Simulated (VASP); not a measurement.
# BRh (P6/mmm) in VASP: single point with PBE

Aim: the single point of BRh with PBE.

Everything below comes from runs of VASP 6.6.1. Logs are shortened: lines on timing, memory, paths and dates and some standing lists are left out, and cuts for length are marked.

## Step 1: The cell of the first run

The structure is hexagonal, space group P6/mmm (No. 191). Conventional cell: a = 2.720 Å, b = 2.720 Å, c = 3.997 Å, α = 90.00°, β = 90.00°, γ = 120.00°. Within 2.6 Å of B (site symmetry 6/mmm) lie 2 Rh at 2.00 Å. Within 2.6 Å of Rh (site symmetry 6/mmm) lie 2 B at 2.00 Å.

The cell was generated, and may not be a known phase.

## Step 2: Single point, PBE

INCAR reads:

```
SYSTEM = BRh
  PREC = Accurate
  ENCUT = 500
  EDIFF = 1E-6
  ISMEAR = 0
  SIGMA = 0.1
  LREAL = .FALSE.
  LASPH = .TRUE.
  NELM = 120
  ALGO = Normal
  ISIF = 2
  LWAVE = .FALSE.
  LCHARG = .FALSE.
  GGA = PE
  NBANDS = 16
  GGA_COMPAT = .FALSE.
```

KPOINTS reads:

```
regular mesh
0
G
  24 24 14
  0 0 0
```

POSCAR reads:

```
BRh
1.0
    2.7197401993      0.0000000000      0.0000000000
   -1.3598700996      2.3553641043      0.0000000000
    0.0000000000      0.0000000000      3.9973117526
B Rh
1 1
Direct
    0.0000000000      0.0000000000      0.0000000000
    0.0000000000      0.0000000000      0.5000000000
```

Potentials or basis: VASP PAW PBE potentials, release 64 (B, Rh_pv).

Command:

```sh
> cat potpaw_PBE.64/B/POTCAR potpaw_PBE.64/Rh_pv/POTCAR > POTCAR
> mpirun -np 1 vasp_std > vasp.out
```

OUTCAR:

```text
SYSTEM = BRh
   PREC = Accurate
   ENCUT = 500
   EDIFF = 1E-6
   ISMEAR = 0
   LREAL = .FALSE.
   LASPH = .TRUE.
   NELM = 120
   ISIF = 2
   GGA = PE

 ion  position               nearest neighbor table
   1  0.000  0.000  0.000-   2 2.00   2 2.00
   2  0.000  0.000  0.500-   1 2.00   1 2.00

  LATTYP: Found a hexagonal cell.
 ALAT       =     2.7197401993
 C/A-ratio  =     1.4697402912

  Lattice vectors:

 A1 = (   2.7197401993,   0.0000000000,   0.0000000000)
 A2 = (  -1.3598700996,   2.3553641043,   0.0000000000)
 A3 = (   0.0000000000,   0.0000000000,   3.9973117526)

Analysis of symmetry for initial positions (statically):
=====================================================================
 Subroutine PRICEL returns:
 Original cell was already a primitive cell.

 Routine SETGRP: Setting up the symmetry group for a
 hexagonal supercell.

 Subroutine GETGRP returns: Found 24 space group operations
 (whereof 24 operations were pure point group operations)
 out of a pool of 24 trial point group operations.

The static configuration has the point symmetry D_6h.

Analysis of symmetry for dynamics (positions and initial velocities):
=====================================================================
 Subroutine PRICEL returns:
 Original cell was already a primitive cell.

 Routine SETGRP: Setting up the symmetry group for a
 hexagonal supercell.

 Subroutine GETGRP returns: Found 24 space group operations
 (whereof 24 operations were pure point group operations)
 out of a pool of 24 trial point group operations.

The dynamic configuration has the point symmetry D_6h.

 Subroutine INISYM returns: Found 24 space group operations
 (whereof 24 operations are pure point group operations),
 and found     1 'primitive' translations

----------------------------------------------------------------------------------------

                                     Primitive cell

  volume of cell :      25.6067

  direct lattice vectors                    reciprocal lattice vectors
     2.719740199  0.000000000  0.000000000     0.367682178  0.212281404  0.000000000
    -1.359870100  2.355364104  0.000000000     0.000000000  0.424562809  0.000000000
     0.000000000  0.000000000  3.997311753     0.000000000  0.000000000  0.250168128

  length of vectors
     2.719740199  2.719740199  3.997311753     0.424562809  0.424562809  0.250168128

  position of ions in fractional coordinates (direct lattice)
     0.000000000  0.000000000  0.000000000
     0.000000000  0.000000000  0.500000000

  ion indices of the primitive-cell ions
   primitive index   ion index
                 1           1
                 2           2

----------------------------------------------------------------------------------------

 KPOINTS: regular mesh

Automatic generation of k-mesh.
 Grid dimensions read from file:
 generate k-points for:   24   24   14

 Generating k-lattice:

  Cartesian coordinates                     Fractional coordinates (reciprocal lattice)
     0.015320091  0.008845059  0.000000000     0.041666667  0.000000000  0.000000000
     0.000000000  0.017690117  0.000000000     0.000000000  0.041666667  0.000000000
     0.000000000  0.000000000  0.017869152     0.000000000  0.000000000  0.071428571

  Length of vectors
     0.017690117  0.017690117  0.017869152

  Shift w.r.t. Gamma in fractional coordinates (k-lattice)
     0.000000000  0.000000000  0.000000000

 Subroutine IBZKPT returns following result:
 ===========================================

 Found    488 irreducible k-points:

 Following reciprocal coordinates:
            Coordinates               Weight
  0.000000  0.000000  0.000000      1.000000
  0.041667  0.000000  0.000000      6.000000
  0.083333  0.000000  0.000000      6.000000
  0.125000  0.000000  0.000000      6.000000
  0.166667  0.000000  0.000000      6.000000
  0.208333 -0.000000  0.000000      6.000000
[... 16 lines left out ...]
  0.416667  0.041667  0.000000     12.000000
  0.458333  0.041667  0.000000     12.000000
 [... further k-points ...]
   k-points           NKPTS =    488   k-points in BZ     NKDIM =    488   number of bands    NBANDS=     16
   number of dos      NEDOS =    301   number of ions     NIONS =      2
   total plane-waves  NPLWV =  12000
   dimension x,y,z NGX =    20 NGY =   20 NGZ =   30
   dimension x,y,z NGXF=    40 NGYF=   40 NGZF=   60
   ions per type =               1   1
   NGX,Y,Z   is equivalent  to a cutoff of  12.23, 12.23, 12.48 a.u.
   NGXF,Y,Z  is equivalent  to a cutoff of  24.45, 24.45, 24.95 a.u.
 SYSTEM =  BRh
   PREC   = accura    normal or accurate (medium, high low for compatibility)
   ISTART =      0    job   : 0-new  1-cont  2-samecut
   ICHARG =      2    charge: 1-file 2-atom 10-const
   ISPIN  =      1    spin polarized calculation?
   LNONCOLLINEAR =      F non collinear calculations
   LSORBIT =      F    spin-orbit coupling
   LASPH  =      T    aspherical Exc in radial PAW
   ENCUT  =  500.0 eV  36.75 Ry    6.06 a.u.   4.96  4.96  7.29*2*pi/ulx,y,z
   NELM   =    120;   NELMIN=  2; NELMDL= -5     # of ELM steps
   EDIFF  = 0.1E-05   stopping-criterion for ELM
   LREAL  =      F    real-space projection
   EDIFFG = 0.1E-04   stopping-criterion for IOM
   NSW    =      0    number of steps for IOM
   IBRION =     -1    ionic relax: 0-MD 1-quasi-New 2-CG
   NFREE  =      0    steps in history (QN), initial steepest desc. (CG)
   ISIF   =      2    stress and relaxation
   ISYM   =      2    0-nonsym 1-usesym 2-fastsym
   POTIM  = 0.5000    time-step for ionic-motion
   TEBEG  =    0.0;   TEEND  =   0.0 temperature during run
   PSTRESS=    0.0 pullay stress
   NELECT =      18.0000    total number of electrons
   NUPDOWN=      -1.0000    fix difference up-down
   EMIN   =  10.00;   EMAX   =-10.00  energy-range for DOS
   EFERMI =   0.00;   METHOD = LEGACY
   ISMEAR =     0;   SIGMA  =   0.10  broadening in eV -4-tet -1-fermi 0-gaus
   EFERMI_NEDOS =   21; number of points for ismear=-14 and -15
   IALGO  =     38    algorithm
   IMIX   =      4    mixing-type and parameters
     AMIX     =   0.40;   BMIX     =  1.00
     AMIX_MAG =   1.60;   BMIX_MAG =  1.00
  volume/ion in A,a.u.               =      12.80        86.40
  Fermi-wavevector in a.u.,A,eV,Ry     =   1.455619  2.750722 28.828403  2.118828
  Thomas-Fermi vector in A             =   2.572633
   LORBIT       =      0    0 simple, 1 ext, 2 COOP (PROOUT), +10 PAW based schemes
   GGA     = PE    functional components
   LHFCALC =     F    Hartree Fock is set to
   AEXX    =    0.0000 exact exchange contribution
   IVDW    =     0    specifies the selected vdW correction
   LEPSILON=     F    determine dielectric tensor
   LRPA    =     F    only Hartree local field effects (RPA)
 non-spin polarized calculation
 Gauss-broadening in eV      SIGMA  =   0.10
  energy-cutoff  :      500.00
  volume of cell :       25.61
 maximum number of plane-waves:       669
 NGX is ok and might be reduce to    20
   NGX =  9   NGY =  9   NGZ = 15

 number of electron      17.9999995 magnetization

 Free energy of the ion-electron system (eV)
  ---------------------------------------------------
  ext. energy  EPLUGINS =         0.00000000
  ---------------------------------------------------
  free energy    TOTEN  =       -12.16021319 eV

  energy without entropy =      -12.15297713  energy(sigma->0) =      -12.15659516

 E-fermi :   7.3010     XC(G=0): -12.1374

 val. band max:        7.3008572476   @ k =   0.2917   0.2917   0.0000
 cond. band min:       7.3039708089   @ k =   0.2917   0.0417   0.5000
 fundamental gap:      0.0031135614
 Fermi energy:         7.3010316258

 k-point     1 :       0.0000    0.0000    0.0000
  band No.  band energies     occupation
      1     -39.1145      2.00000
      2     -38.7555      2.00000
      3     -38.7555      2.00000
      4      -2.8093      2.00000
      5       2.2322      2.00000
      6       5.0734      2.00000
[... 8 lines left out ...]
     15      24.1434      0.00000
     16      27.8532      0.00000

 k-point     2 :       0.0417    0.0000    0.0000
  band No.  band energies     occupation
      1     -39.1133      2.00000
      2     -38.7640      2.00000
      3     -38.7575      2.00000
      4      -2.7706      2.00000
      5       2.2805      2.00000
      6       5.0402      2.00000
[... 8 lines left out ...]
     15      24.0908      0.00000
     16      27.8776      0.00000

 k-point     3 :       0.0833    0.0000    0.0000
  band No.  band energies     occupation
      1     -39.1099      2.00000
      2     -38.7891      2.00000
      3     -38.7635      2.00000
      4      -2.6551      2.00000
      5       2.4202      2.00000
      6       4.9475      2.00000
[... 8 lines left out ...]
     15      23.9253      0.00000
     16      27.8552      0.00000

 k-point     4 :       0.1250    0.0000    0.0000
  band No.  band energies     occupation
      1     -39.1046      2.00000
      2     -38.8289      2.00000
      3     -38.7731      2.00000
      4      -2.4652      2.00000
      5       2.6336      2.00000
      6       4.8173      2.00000
[... 8 lines left out ...]
     15      23.6509      0.00000
     16      27.8690      0.00000
[... 324 lines left out ...]
 k-point    22 :       0.3750    0.0417    0.0000
  band No.  band energies     occupation
      1     -39.1949      2.00000
      2     -39.0532      2.00000
      3     -38.8675      2.00000
      4       0.1459      2.00000
      5       2.8609      2.00000
      6       3.8769      2.00000
[... 8 lines left out ...]
     15      22.0068      0.00000
     16      22.7354      0.00000

 k-point    23 :       0.4167    0.0417    0.0000
  band No.  band energies     occupation
      1     -39.2257      2.00000
      2     -39.0488      2.00000
      3     -38.8755      2.00000
      4       0.5573      2.00000
      5       2.7707      2.00000
      6       3.7829      2.00000
[... 8 lines left out ...]
     15      22.0370      0.00000
     16      22.2274      0.00000

 k-point    24 :       0.4583    0.0417    0.0000
  band No.  band energies     occupation
      1     -39.2416      2.00000
      2     -39.0465      2.00000
      3     -38.8796      2.00000
      4       0.8132      2.00000
      5       2.7236      2.00000
      6       3.7353      2.00000
[... 8 lines left out ...]
     15      22.0542      0.00000
     16      22.0889      0.00000

 [... further k-points ...]

------------------------ aborting loop because EDIFF is reached ----------------------------------------

  FORCE on cell =-STRESS in cart. coord.  units (eV):
  Direction    XX          YY          ZZ          XY          YZ          ZX
  --------------------------------------------------------------------------------------
  -------------------------------------------------------------------------------------
  Total        0.0100298      0.0100298      0.0345675      0.0000000     -0.0000000      0.0000000
  in kB        0.6275487      0.6275487      2.1628436      0.0000000     -0.0000000      0.0000000
  external PRESSURE =       1.1393137 kB  Pullay stress =       0.0000000 kB

 VOLUME and BASIS-vectors are now :
 -----------------------------------------------------------------------------
  energy-cutoff  :      500.00
  volume of cell :       25.61
      direct lattice vectors                 reciprocal lattice vectors
     2.719740199  0.000000000  0.000000000     0.367682178  0.212281404  0.000000000
    -1.359870100  2.355364104  0.000000000     0.000000000  0.424562809  0.000000000
     0.000000000  0.000000000  3.997311753     0.000000000  0.000000000  0.250168128

 POSITION                                       TOTAL-FORCE (eV/Angst)
 -----------------------------------------------------------------------------------
      0.00000      0.00000      0.00000        -0.000000      0.000000      0.000000
      0.00000      0.00000      1.99866         0.000000      0.000000      0.000000
 -----------------------------------------------------------------------------------
    total drift:                                0.000000      0.000000      0.000000

  FREE ENERGIE OF THE ION-ELECTRON SYSTEM (eV)
  ---------------------------------------------------
  free  energy   TOTEN  =       -12.1602131896 eV

  energy  without entropy=      -12.1529771251  energy(sigma->0) =      -12.15659516
```

It took 2.6 min on 1 thread of Intel Xeon 8481C, shared host; peak memory 0.29 GiB.

Results:

* Free energy: -12.1602 eV
* Pressure: 0.1 GPa
* Band gap on the k mesh: zero (bands 9 and 10 overlap by 2.19 eV)
